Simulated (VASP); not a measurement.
OSZICAR of a VASP run on MgSe (space group F-43m):

### OSZICAR
```
       N       E                     dE             d eps       ncg     rms          rms(c)
DAV:   1     0.223135307169E+02    0.22314E+02   -0.29508E+03   320   0.621E+02
DAV:   2    -0.716660724779E+01   -0.29480E+02   -0.28906E+02   400   0.955E+01
DAV:   3    -0.836136822404E+01   -0.11948E+01   -0.11948E+01   376   0.264E+01
DAV:   4    -0.836703855621E+01   -0.56703E-02   -0.56703E-02   512   0.209E+00
DAV:   5    -0.836704149721E+01   -0.29410E-05   -0.29410E-05   408   0.462E-02    0.293E+00
DAV:   6    -0.804631127956E+01    0.32073E+00   -0.75764E-01   336   0.387E+00    0.178E+00
DAV:   7    -0.800379809575E+01    0.42513E-01   -0.25208E-01   384   0.235E+00    0.946E-01
DAV:   8    -0.800498335114E+01   -0.11853E-02   -0.84213E-03   376   0.669E-01    0.271E-01
DAV:   9    -0.800488179839E+01    0.10155E-03   -0.23070E-04   432   0.976E-02    0.164E-01
DAV:  10    -0.800495342613E+01   -0.71628E-04   -0.36374E-04   360   0.103E-01    0.262E-02
DAV:  11    -0.800494933909E+01    0.40870E-05   -0.36543E-05   360   0.286E-02    0.183E-02
DAV:  12    -0.800495004741E+01   -0.70831E-06   -0.19589E-06   376   0.872E-03
   1 F= -.80049500E+01 E0= -.80049500E+01  d E =-.800495E+01
```

**Question.** Which electronic solver shows in the log?

**Answer.** It is blocked Davidson (ALGO = Normal, or the opening steps of other solvers). The INCAR had ALGO = Normal.

**Question.** Can the final energy be trusted as converged?

**Answer.** The calculation finished and met its thresholds. It stopped with EDIFF = 1E-6, NELM = 100, NSW = 60 and EDIFFG = -0.01 after 1 ionic step (PBEsol GGA, plane waves, VASP's PBE PAW potentials (set 64)).

The structure comes from a computed database's MgSe entry (F-43m); how it stands against other phases isn't given here. The cell and atoms were free to relax at this level (ISIF = 3), and the starting cell already met the threshold, with a pressure of only -0.04 GPa.
